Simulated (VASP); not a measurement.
# CuAgS2 (P3m1) in VASP: reference runs

Reference runs on CuAgS2: the cell as given.

All numbers are computed with VASP 6.6.1; they aren't measurements. Logs are shortened: lines on timing, memory, paths and dates and some standing lists are left out, and cuts for length are marked.

**1. Starting point**

Symmetry: P3m1, No. 156, trigonal system. The conventional cell has a = 4.024 Å, b = 4.024 Å, c = 6.619 Å, α = 90.00°, β = 90.00°, γ = 120.00°. Cu (site symmetry 3m) has 4 S at 2.49 to 2.51 Å as nearest neighbours. Around Ag (site symmetry 3m) lie 4 S at 2.42 to 2.45 Å. S (site symmetry 3m) has 3 Ag at 2.45 Å and 1 Cu at 2.51 Å as nearest neighbours. S (site symmetry 3m) is surrounded by 1 Ag at 2.42 Å and 3 Cu at 2.49 Å.

The cell was built by a generator and needn't be a form met in nature.

**2. Single point, PBE**

File INCAR:

```
SYSTEM = CuAgS2
PREC     = Accurate       ! precision mode
ENCUT    = 520            ! plane-wave cutoff, eV
EDIFF    = 1E-7           ! SCF threshold, eV
ISMEAR   = -1             ! smearing method
SIGMA    = 0.05           ! smearing width, eV
LREAL    = .False.        ! projectors in reciprocal space
LASPH    = .True.         ! aspherical terms in the spheres
NELM     = 60             ! most SCF steps
ALGO     = Normal         ! electronic algorithm
ISIF     = 2              ! what is computed and relaxed
LWAVE    = .False.        ! write WAVECAR
LCHARG   = .False.        ! write CHGCAR
GGA      = PE             ! functional
NBANDS   = 25             ! bands
```

File KPOINTS:

```
regular mesh
0
Gamma
  8 8 4
  0 0 0
```

File POSCAR:

```
CuAgS2
1.0
    4.0242652000      0.0000000000      0.0000000000
   -2.0121326000      3.4851159000      0.0000000000
    0.0000000000      0.0000000000      6.6190350100
Cu Ag S
1 1 2
Direct
    0.3333333300      0.6666666700      0.4972135100
    0.6666666700      0.3333333300      0.9992815300
    0.3333333300      0.6666666700      0.1177399700
    0.6666666700      0.3333333300      0.6337639700
```

Potentials or basis: VASP PAW PBE potentials, release 64 (Cu, Ag, S).

On the command line:

```bash
> cat potpaw_PBE.64/Cu/POTCAR potpaw_PBE.64/Ag/POTCAR potpaw_PBE.64/S/POTCAR > POTCAR
> mpirun -np 1 vasp_std > vasp.out
```

OUTCAR:

```text
SYSTEM = CuAgS2
   PREC = Accurate
   ENCUT = 520
   EDIFF = 1E-7
   ISMEAR = -1
   LREAL = .False.
   LASPH = .True.
   NELM = 60
   ISIF = 2
   GGA = PE

 ion  position               nearest neighbor table
   1  0.333  0.667  0.497-   4 2.49   4 2.49   4 2.49   3 2.51
   2  0.667  0.333  0.999-   4 2.42   3 2.45   3 2.45   3 2.45
   3  0.333  0.667  0.118-   2 2.45   2 2.45   2 2.45   1 2.51
   4  0.667  0.333  0.634-   2 2.42   1 2.49   1 2.49   1 2.49

  LATTYP: Found a hexagonal cell.
 ALAT       =     4.0242652000
 C/A-ratio  =     1.6447810174

  Lattice vectors:

 A1 = (   4.0242652000,   0.0000000000,   0.0000000000)
 A2 = (  -2.0121326000,   3.4851159000,   0.0000000000)
 A3 = (   0.0000000000,   0.0000000000,   6.6190350100)

Analysis of symmetry for initial positions (statically):
=====================================================================
 Subroutine PRICEL returns:
 Original cell was already a primitive cell.

 Routine SETGRP: Setting up the symmetry group for a
 hexagonal supercell.

 Subroutine GETGRP returns: Found  6 space group operations
 (whereof  6 operations were pure point group operations)
 out of a pool of 24 trial point group operations.

The static configuration has the point symmetry C_3v.

Analysis of symmetry for dynamics (positions and initial velocities):
=====================================================================
 Subroutine PRICEL returns:
 Original cell was already a primitive cell.

 Routine SETGRP: Setting up the symmetry group for a
 hexagonal supercell.

 Subroutine GETGRP returns: Found  6 space group operations
 (whereof  6 operations were pure point group operations)
 out of a pool of 24 trial point group operations.

The dynamic configuration has the point symmetry C_3v.

 Subroutine INISYM returns: Found  6 space group operations
 (whereof  6 operations are pure point group operations),
 and found     1 'primitive' translations

----------------------------------------------------------------------------------------

                                     Primitive cell

  volume of cell :      92.8322

  direct lattice vectors                    reciprocal lattice vectors
     4.024265200  0.000000000  0.000000000     0.248492570  0.143467252  0.000000000
    -2.012132600  3.485115900  0.000000000     0.000000000  0.286934503  0.000000000
     0.000000000  0.000000000  6.619035010     0.000000000  0.000000000  0.151079424

  length of vectors
     4.024265200  4.024265205  6.619035010     0.286934504  0.286934503  0.151079424

  position of ions in fractional coordinates (direct lattice)
     0.333333330  0.666666670  0.497213510
     0.666666670  0.333333330  0.999281530
     0.333333330  0.666666670  0.117739970
     0.666666670  0.333333330  0.633763970

  ion indices of the primitive-cell ions
   primitive index   ion index
                 1           1
                 2           2
                 3           3
                 4           4

----------------------------------------------------------------------------------------

 KPOINTS: regular mesh

Automatic generation of k-mesh.
 Grid dimensions read from file:
 generate k-points for:    8    8    4

 Generating k-lattice:

  Cartesian coordinates                     Fractional coordinates (reciprocal lattice)
     0.031061571  0.017933406  0.000000000     0.125000000 -0.000000000  0.000000000
     0.000000000  0.035866813  0.000000000     0.000000000  0.125000000  0.000000000
     0.000000000  0.000000000  0.037769856     0.000000000  0.000000000  0.250000000

  Length of vectors
     0.035866813  0.035866813  0.037769856

  Shift w.r.t. Gamma in fractional coordinates (k-lattice)
     0.000000000  0.000000000  0.000000000

 Subroutine IBZKPT returns following result:
 ===========================================

 Found     35 irreducible k-points:

 Following reciprocal coordinates:
            Coordinates               Weight
  0.000000  0.000000  0.000000      1.000000
  0.125000  0.000000  0.000000      6.000000
  0.250000  0.000000  0.000000      6.000000
  0.375000  0.000000  0.000000      6.000000
  0.500000  0.000000  0.000000      3.000000
  0.125000  0.125000  0.000000      6.000000
[... 16 lines left out ...]
 -0.125000  0.500000  0.250000     12.000000
  0.250000  0.250000  0.250000     12.000000
 [... further k-points ...]
   k-points           NKPTS =     35   k-points in BZ     NKDIM =     35   number of bands    NBANDS=     25
   number of dos      NEDOS =    301   number of ions     NIONS =      4
   total plane-waves  NPLWV =  45000
   dimension x,y,z NGX =    30 NGY =   30 NGZ =   50
   dimension x,y,z NGXF=    60 NGYF=   60 NGZF=  100
   ions per type =               1   1   2
   NGX,Y,Z   is equivalent  to a cutoff of  12.39, 12.39, 12.56 a.u.
   NGXF,Y,Z  is equivalent  to a cutoff of  24.79, 24.79, 25.12 a.u.
 SYSTEM =  CuAgS2
   PREC   = accura    normal or accurate (medium, high low for compatibility)
   ISTART =      0    job   : 0-new  1-cont  2-samecut
   ICHARG =      2    charge: 1-file 2-atom 10-const
   ISPIN  =      1    spin polarized calculation?
   LNONCOLLINEAR =      F non collinear calculations
   LSORBIT =      F    spin-orbit coupling
   LASPH  =      T    aspherical Exc in radial PAW
   ENCUT  =  520.0 eV  38.22 Ry    6.18 a.u.   7.48  7.48 12.31*2*pi/ulx,y,z
   NELM   =     60;   NELMIN=  2; NELMDL= -5     # of ELM steps
   EDIFF  = 0.1E-06   stopping-criterion for ELM
   LREAL  =      F    real-space projection
   EDIFFG = 0.1E-05   stopping-criterion for IOM
   NSW    =      0    number of steps for IOM
   IBRION =     -1    ionic relax: 0-MD 1-quasi-New 2-CG
   NFREE  =      0    steps in history (QN), initial steepest desc. (CG)
   ISIF   =      2    stress and relaxation
   ISYM   =      2    0-nonsym 1-usesym 2-fastsym
   POTIM  = 0.5000    time-step for ionic-motion
   TEBEG  =    0.0;   TEEND  =   0.0 temperature during run
   PSTRESS=    0.0 pullay stress
   NELECT =      34.0000    total number of electrons
   NUPDOWN=      -1.0000    fix difference up-down
   EMIN   =  10.00;   EMAX   =-10.00  energy-range for DOS
   EFERMI =   0.00;   METHOD = LEGACY
   ISMEAR =    -1;   SIGMA  =   0.05  broadening in eV -4-tet -1-fermi 0-gaus
   EFERMI_NEDOS =   21; number of points for ismear=-14 and -15
   IALGO  =     38    algorithm
   IMIX   =      4    mixing-type and parameters
     AMIX     =   0.40;   BMIX     =  1.00
     AMIX_MAG =   1.60;   BMIX_MAG =  1.00
  volume/ion in A,a.u.               =      23.21       156.62
  Fermi-wavevector in a.u.,A,eV,Ry     =   1.171300  2.213437 18.666441  1.371945
  Thomas-Fermi vector in A             =   2.307746
   LORBIT       =      0    0 simple, 1 ext, 2 COOP (PROOUT), +10 PAW based schemes
   GGA     = PE    functional components
   LHFCALC =     F    Hartree Fock is set to
   AEXX    =    0.0000 exact exchange contribution
   IVDW    =     0    specifies the selected vdW correction
   LEPSILON=     F    determine dielectric tensor
   LRPA    =     F    only Hartree local field effects (RPA)
 non-spin polarized calculation
  energy-cutoff  :      520.00
  volume of cell :       92.83
 maximum number of plane-waves:      2539
 NGX is ok and might be reduce to    30
   NGX = 15   NGY = 15   NGZ = 25

 number of electron      34.0000019 magnetization

 Free energy of the ion-electron system (eV)
  ---------------------------------------------------
  ext. energy  EPLUGINS =         0.00000000
  ---------------------------------------------------
  free energy    TOTEN  =       -14.10773574 eV

  energy without entropy =      -14.06747979  energy(sigma->0) =      -14.08760777

 E-fermi :   2.5843     XC(G=0):  -9.1517

 val. band max:        2.5653704385   @ k =  -0.1250   0.3750   0.2500
 cond. band min:       2.6014055836   @ k =   0.1250   0.0000   0.2500
 fundamental gap:      0.0360351451
 Fermi energy:         2.5842507478

 k-point     1 :       0.0000    0.0000    0.0000
  band No.  band energies     occupation
      1      -9.9454      2.00000
      2      -9.3416      2.00000
      3      -2.3168      2.00000
      4      -2.3168      2.00000
      5      -1.8425      2.00000
      6      -1.5032      2.00000
[... 17 lines left out ...]
     24      11.1047      0.00000
     25      11.1682      0.00000

 k-point     2 :       0.1250    0.0000    0.0000
  band No.  band energies     occupation
      1      -9.8823      2.00000
      2      -9.3054      2.00000
      3      -2.3133      2.00000
      4      -2.2582      2.00000
      5      -1.8098      2.00000
      6      -1.4728      2.00000
[... 17 lines left out ...]
     24      10.7017      0.00000
     25      11.1096      0.00000

 k-point     3 :       0.2500    0.0000    0.0000
  band No.  band energies     occupation
      1      -9.7220      2.00000
      2      -9.2185      2.00000
      3      -2.2772      2.00000
      4      -2.1142      2.00000
      5      -1.7271      2.00000
      6      -1.4448      2.00000
[... 17 lines left out ...]
     24      10.8530      0.00000
     25      11.4866      0.00000

 k-point     4 :       0.3750    0.0000    0.0000
  band No.  band energies     occupation
      1      -9.5466      2.00000
      2      -9.1347      2.00000
      3      -2.1913      2.00000
      4      -1.9733      2.00000
      5      -1.6152      2.00000
      6      -1.4780      2.00000
[... 17 lines left out ...]
     24      11.2684      0.00000
     25      11.8687      0.00000
[... 477 lines left out ...]
 k-point    22 :       0.3750    0.1250    0.2500
  band No.  band energies     occupation
      1      -9.4576      2.00000
      2      -9.1088      2.00000
      3      -2.1175      2.00000
      4      -1.9245      2.00000
      5      -1.7411      2.00000
      6      -1.5178      2.00000
[... 17 lines left out ...]
     24      11.2236      0.00000
     25      11.8569      0.00000

 k-point    23 :      -0.1250    0.5000    0.2500
  band No.  band energies     occupation
      1      -9.4573      2.00000
      2      -9.1093      2.00000
      3      -2.1588      2.00000
      4      -1.9290      2.00000
      5      -1.6160      2.00000
      6      -1.4746      2.00000
[... 17 lines left out ...]
     24      11.3052      0.00000
     25      11.8305      0.00000

 k-point    24 :       0.2500    0.2500    0.2500
  band No.  band energies     occupation
      1      -9.4590      2.00000
      2      -9.1095      2.00000
      3      -2.0655      2.00000
      4      -1.9185      2.00000
      5      -1.7113      2.00000
      6      -1.5546      2.00000
[... 17 lines left out ...]
     24      10.5604      0.00000
     25      11.6337      0.00000

 [... further k-points ...]

------------------------ aborting loop because EDIFF is reached ----------------------------------------

  FORCE on cell =-STRESS in cart. coord.  units (eV):
  Direction    XX          YY          ZZ          XY          YZ          ZX
  --------------------------------------------------------------------------------------
  -------------------------------------------------------------------------------------
  Total       -3.1999163     -3.1999163     -2.7978533      0.0000000      0.0000000      0.0000000
  in kB      -55.2269048    -55.2269050    -48.2877560      0.0000000      0.0000000      0.0000000
  external PRESSURE =     -52.9138553 kB  Pullay stress =       0.0000000 kB

 VOLUME and BASIS-vectors are now :
 -----------------------------------------------------------------------------
  energy-cutoff  :      520.00
  volume of cell :       92.83
      direct lattice vectors                 reciprocal lattice vectors
     4.024265200  0.000000000  0.000000000     0.248492570  0.143467252  0.000000000
    -2.012132600  3.485115900  0.000000000     0.000000000  0.286934503  0.000000000
     0.000000000  0.000000000  6.619035010     0.000000000  0.000000000  0.151079424

 POSITION                                       TOTAL-FORCE (eV/Angst)
 -----------------------------------------------------------------------------------
     -0.00000      2.32341      3.29107        -0.000000      0.000000      0.055591
      2.01213      1.16171      6.61428         0.000000     -0.000000      0.085592
     -0.00000      2.32341      0.77932        -0.000000     -0.000000      1.208616
      2.01213      1.16171      4.19491         0.000000     -0.000000     -1.349799
 -----------------------------------------------------------------------------------
    total drift:                               -0.000004      0.000002      0.000629

  FREE ENERGIE OF THE ION-ELECTRON SYSTEM (eV)
  ---------------------------------------------------
  free  energy   TOTEN  =       -14.1077357428 eV

  energy  without entropy=      -14.0674797901  energy(sigma->0) =      -14.08760777
```

It took 58 s on 1 thread of AMD EPYC 9R45 (Zen 5), shared host; peak memory 0.22 GiB.

Results:

| Property | Result |
| --- | --- |
| Free energy | -14.1077 eV |
| Pressure | -5.3 GPa |
| Largest force | 1.350 eV/Å |
| Band gap on the k mesh | none (metal or under the smearing width) |

Forces on the atoms (eV/Å):
```
Cu   0.000  0.000  0.056
Ag   0.000  0.000  0.086
S    0.000  0.000  1.209
S    0.000  0.000 -1.350
```

Caveat: the run has no spin polarisation; forces of over 1 eV/Å show positions far from the minimum, so gaps and moduli don't describe the material at rest.
